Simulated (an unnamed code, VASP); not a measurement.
# Cross-check of Al9In3Ga16N28 (GaN/AlInN (0001) stack, 6 of 24 barrier cations In) between VASP and the unnamed code, part 2 of 2

Aim: how closely do two programs agree when they are given the same cell, functional and k mesh? Of the first pair: The structure shown is the start of the unnamed-code relaxation below; VASP solves that cell, so the two are compared at the walk's first step.

VASP 6.6.1 and the unnamed code.

So far: The starting structure; the unnamed code: relaxation, PBE.

## Step 3: VASP: single point, PBE, start cell, pair 1

Level of this step: PBE; plane waves and PAW (Ga_d, N, Al, In_d) (VASP).

The same cell, functional, mesh and smearing now go to VASP, with its own data sets.

Lines of VASP's logs that name or quote its potential files are left out.

INCAR

```
SYSTEM = Al9In3Ga16N28
PREC = Accurate
ENCUT = 520
EDIFF = 1E-06
NELM = 120
ISMEAR = -1
SIGMA = 0.025
LREAL = Auto
ALGO = Normal
GGA = PE
NBANDS = 496
LORBIT = 11
LWAVE = .FALSE.
LCHARG = .FALSE.
ISIF = 2
LASPH = .TRUE.
GGA_COMPAT = .FALSE.
EFERMI = MIDGAP
KPAR = 4
```

POSCAR

```
Al9In3Ga16N28
1.0
    6.4400000000      0.0000000000      0.0000000000
   -3.2200000000      5.5772000000      0.0000000000
    0.0000000000      0.0000000000     35.9600000000
Ga N Al In
32 56 18 6
Direct
    0.1696336883      0.3316897368      0.0175806452
    0.0030463048      0.9979559636      0.0907897664
    0.1654043392      0.3322993617      0.1639905451
    0.0008820940      0.0015778527      0.2359093437
    0.1678580538      0.3314925052      0.3091796440
    0.9978627168      0.9989241914      0.3817992214
    0.1643902648      0.3339668651      0.4556395996
    0.0005379979      0.0045542566      0.5278309232
    0.1672878998      0.8336441225      0.0175194661
    0.0030460531      0.5005020440      0.0905005562
    0.1659159920      0.8334468909      0.1632591769
    0.0017450964      0.5015957828      0.2359204672
    0.1660933624      0.8334289608      0.3086596218
    0.9990413342      0.4964677616      0.3820800890
    0.1655586298      0.8312414832      0.4554810901
    0.0042460386      0.5009144374      0.5273109010
    0.6692233051      0.3282292190      0.0175305895
    0.4998038832      0.9993903751      0.0912096774
    0.6641251749      0.3341820268      0.1637208009
    0.5016270904      0.0006454852      0.2364905451
    0.6725988508      0.3363157140      0.3095105673
    0.5032863983      0.0028150326      0.3819187987
    0.6611972859      0.3286057520      0.4542602892
    0.4974371509      0.9963960410      0.5282703003
    0.6627633147      0.8385390519      0.0179505006
    0.5001779673      0.4983683569      0.0907007786
    0.6685939270      0.8365667360      0.1636290323
    0.5040119254      0.5041418633      0.2366907675
    0.6649741561      0.8366563867      0.3091295884
    0.5014545713      0.5024743599      0.3821190211
[... 76 atom lines left out ...]
    0.1665914651      0.3366922470      0.7382591769
    0.0046837880      0.0040880729      0.8084788654
    0.9959979350      0.4934554974      0.8080005562
    0.6650837004      0.3324965933      0.8770800890
    0.5008368767      0.9988166105      0.9473609566
    0.6690029615      0.8315462956      0.7393103448
```

KPOINTS

```
Automatic mesh
0
Gamma
3 3 1
0 0 0
```

The projector-augmented-wave data sets are Ga_d, N, Al and In_d (PBE family, release 64).

Launch:

```sh
$ mpirun -np 16 vasp_std
```

Numbers of over 12 decimals in the logs are rounded to 6 here.

What it wrote:

```text
[banner, memory and clock lines left out]
running   16 mpi-ranks, on    1 nodes
[...]
|                                                                             |
|           W    W    AA    RRRRR   N    N  II  N    N   GGGG   !!!           |
|           W    W   A  A   R    R  NN   N  II  NN   N  G    G  !!!           |
|           W    W  A    A  R    R  N N  N  II  N N  N  G       !!!           |
|           W WW W  AAAAAA  RRRRR   N  N N  II  N  N N  G  GGG   !            |
|           WW  WW  A    A  R   R   N   NN  II  N   NN  G    G                |
|           W    W  A    A  R    R  N    N  II  N    N   GGGG   !!!           |
|                                                                             |
|     For optimal performance we recommend to set                             |
|       NCORE = 2 up to number-of-cores-per-socket                            |
|     NCORE specifies how many cores store one orbital (NPAR=cpu/NCORE).      |
|     This setting can greatly improve the performance of VASP for DFT.       |
|     The default, NCORE=1 might be grossly inefficient on modern             |
|     multi-core architectures or massively parallel machines. Do your        |
|     Unfortunately you need to use the default for GW and RPA                |
|     calculations (for HF NCORE is supported but not extensively tested      |
|     yet).                                                                   |
|                                                                             |

 LDA part: xc-table for (Slater+PW92), standard interpolation
 POSCAR, INCAR and KPOINTS ok, starting setup
[...]
entering main loop
       N       E                     dE             d eps       ncg     rms          rms(c)
DAV:   1     0.150331562146E+05    0.15033E+05   -0.29167E+05  4960   0.269E+03
DAV:   2     0.344873867297E+04   -0.11584E+05   -0.10990E+05  4960   0.804E+02
DAV:   3    -0.183089824878E+03   -0.36318E+04   -0.33755E+04  6048   0.314E+02
DAV:   4    -0.760897679396E+03   -0.57781E+03   -0.56120E+03  6048   0.127E+02
[...]
DAV:  18    -0.707390832887E+03   -0.19770E-05   -0.65379E-05  7744   0.426E-02    0.164E-02
DAV:  19    -0.707390834428E+03   -0.15411E-05   -0.25419E-05  6624   0.150E-02    0.640E-03
DAV:  20    -0.707390834538E+03   -0.11026E-06   -0.31436E-06  3856   0.172E-02
   1 F= -.70739083E+03 E0= -.70739083E+03  d E =-.396598E-14
```

OUTCAR, selected parts (step 3):

```text
  FREE ENERGIE OF THE ION-ELECTRON SYSTEM (eV)
  ---------------------------------------------------
  free  energy   TOTEN  =      -707.3908345381 eV

  energy  without entropy=     -707.3908345381  energy(sigma->0) =     -707.39083454
```

The run ends at a pressure of 7.11 GPa, with forces up to 6.9 eV/Å.

## Step 4: Comparison

Known differences besides the potentials themselves: the cutoff is 420 eV in the unnamed code and 520 eV in VASP (PREC = Accurate, projectors in real space). Total energies have different zeros and are not compared.

Forces on 9 of the 112 atoms, those with the largest forces and the largest differences (eV/Å; atoms numbered as in POSCAR):

| atom | unnamed code x, y, z | VASP x, y, z |
| --- | --- | --- |
| N44 | 0.297, 0.352, 6.491 | 0.298, 0.353, 6.466 |
| N58 | 2.993, 1.863, 4.546 | 3.006, 1.873, 4.532 |
| N71 | -4.612, -2.773, -2.024 | -4.612, -2.774, -2.030 |
| N73 | 0.146, 4.573, 3.512 | 0.145, 4.585, 3.515 |
| N74 | -0.014, 0.116, 5.783 | -0.012, 0.115, 5.753 |
| N84 | 4.053, -2.828, -3.053 | 4.065, -2.828, -3.063 |
| N85 | -3.700, -2.183, 5.407 | -3.716, -2.191, 5.372 |
| In108 | 0.260, -0.390, -2.048 | 0.265, -0.398, -2.004 |
| In111 | -0.405, -0.524, -2.087 | -0.391, -0.525, -2.039 |

The forces differ by 7.7 meV/Å r.m.s., which is 0.6 % of the r.m.s. force of 1.231 eV/Å (both taken over all components).

## Step 5: unnamed code: relaxation, PBE

This run makes the geometry at which the two programs are then compared. The cell compared in this pair holds 1318.53 Å³, against 1291.58 Å³ for the pair before.

The structure compared here is the end of the unnamed-code relaxation.

This is the run of step 2 again, met here at its other cell.

## Step 6: VASP: single point, PBE, cell relaxed in part, pair 2

The same cell, functional, mesh and smearing now go to VASP, with its own data sets.

INCAR: that of step 3 with these lines changed.

```diff
@@ -2,3 +2,3 @@
 PREC = Accurate
-ENCUT = 520
+ENCUT = 600
 EDIFF = 1E-06
```

POSCAR

```
Al9In3Ga16N28
1.0
    6.4400000000      0.0000000000      0.0000000000
   -3.2200000000      5.5772000000      0.0000000000
    0.0000000000      0.0000000000     36.7104020000
Ga N Al In
32 56 18 6
Direct
    0.1668100000      0.3339900000      0.0233300000
    0.0013400000      0.0027700000      0.0962200000
    0.1673800000      0.3350700000      0.1674200000
    0.0003700000      0.0010100000      0.2385200000
    0.1669500000      0.3341700000      0.3098800000
    0.0001000000      0.0004900000      0.3812700000
    0.1666500000      0.3333300000      0.4526400000
    0.9998000000      0.9999600000      0.5242600000
    0.1620700000      0.8337300000      0.0248400000
    0.0010800000      0.5013800000      0.0958800000
    0.1678800000      0.8350500000      0.1671000000
    0.0003700000      0.5013000000      0.2385500000
    0.1669700000      0.8341800000      0.3099200000
    0.0001300000      0.5004600000      0.3812900000
    0.1664900000      0.8335200000      0.4526500000
    0.0000200000      0.4996900000      0.5239800000
    0.6709500000      0.3416900000      0.0244200000
    0.5009000000      0.0024500000      0.0951200000
    0.6671300000      0.3344900000      0.1670700000
    0.5004900000      0.0012300000      0.2385400000
    0.6669600000      0.3341700000      0.3099300000
    0.5001300000      0.0004700000      0.3813100000
    0.6665300000      0.3335400000      0.4526600000
    0.4997200000      0.9995600000      0.5239800000
    0.6711400000      0.8339100000      0.0251400000
    0.4999600000      0.5011900000      0.0959200000
    0.6668800000      0.8350700000      0.1670800000
    0.5006700000      0.5013000000      0.2385400000
    0.6669600000      0.8341900000      0.3099100000
    0.5001000000      0.5004800000      0.3812700000
[... 76 atom lines left out ...]
    0.1681700000      0.3321700000      0.7322500000
    0.0070700000      0.9962700000      0.8099300000
    0.0009300000      0.5041100000      0.8074500000
    0.6626800000      0.3307400000      0.8813600000
    0.4997700000      0.9945300000      0.9542500000
    0.6640400000      0.8310200000      0.7340900000
```

KPOINTS is that of step 3.

Launch:

```sh
$ mpirun -np 16 vasp_std
```

What it wrote:

```text
[banner, memory and clock lines left out]
running   16 mpi-ranks, on    1 nodes
[...]
[... a notice as in an earlier step ...]

 LDA part: xc-table for (Slater+PW92), standard interpolation
 POSCAR, INCAR and KPOINTS ok, starting setup
[...]
entering main loop
       N       E                     dE             d eps       ncg     rms          rms(c)
DAV:   1     0.160864034755E+05    0.16086E+05   -0.31653E+05  4960   0.292E+03
DAV:   2     0.373140176586E+04   -0.12355E+05   -0.11710E+05  4960   0.880E+02
DAV:   3    -0.117214215398E+03   -0.38486E+04   -0.35808E+04  6032   0.336E+02
DAV:   4    -0.758724446252E+03   -0.64151E+03   -0.62119E+03  5936   0.136E+02
[...]
DAV:  18    -0.718027729948E+03    0.37099E-05   -0.68582E-05  7184   0.297E-02    0.154E-02
DAV:  19    -0.718027729154E+03    0.79379E-06   -0.35693E-05  7376   0.250E-02    0.103E-02
DAV:  20    -0.718027728407E+03    0.74640E-06   -0.38489E-06  4392   0.113E-02
   1 F= -.71802773E+03 E0= -.71802773E+03  d E =-.940830E-15
```

From OUTCAR (step 6):

```text
  FREE ENERGIE OF THE ION-ELECTRON SYSTEM (eV)
  ---------------------------------------------------
  free  energy   TOTEN  =      -718.0277284074 eV

  energy  without entropy=     -718.0277284074  energy(sigma->0) =     -718.02772841
```

The run ends at a pressure of 0.36 GPa, with forces up to 0.034 eV/Å.

## Step 7: Comparison

What differs besides the data sets and the points named for the pairs above, as far as they apply: the cutoff is 420 eV in the unnamed code and 600 eV in VASP (PREC = Accurate, projectors in real space). Total energies have different zeros and are not compared.

Compared:

| quantity | unnamed code | VASP | difference |
| --- | --- | --- | --- |
| pressure (GPa) | 0.50 | 0.36 | +0.14 |
| gap on the k mesh (eV) | 1.697 | 1.682 | +0.015 |

The largest component of a force difference here is 26 meV/Å. A gap on the mesh is an upper bound, since the band edges may lie between its points.

## Step 8: Summary of results

```yaml
r_m_s_force_difference_single_point_pbe_start_cell_pair_1: 0.63 % of the r.m.s. force
difference_in_gap_on_the_k_mesh_single_point_pbe_cell_relaxed_in_part_pair_2: 0.015 eV
r_m_s_force_difference_single_point_pbe_cell_relaxed_in_part_pair_2: 6.8 meV/Å
```

**Reading.** The r.m.s. force difference is 6.8 meV/Å (single point, PBE, cell relaxed in part, pair 2), within the 12 meV/Å picked in this series as the mark of a large difference. How closely two codes agree says nothing of how well the functional describes the real material.

[Lines on the potential files, build, host, timing and source positions are cut from VASP's logs without a mark.]

[Logs are printed without paths, hosts, clocks, repeated set-up lines and the standing remarks that a program may print on its own settings, such as how far it seeks lower states.]

[Hosts, paths, dates, database ids (printed as entryN), source tags and the programs' standing remarks are cut or masked in the printed files.]

[VASP runs that did not converge can be left out without a line of their own.]
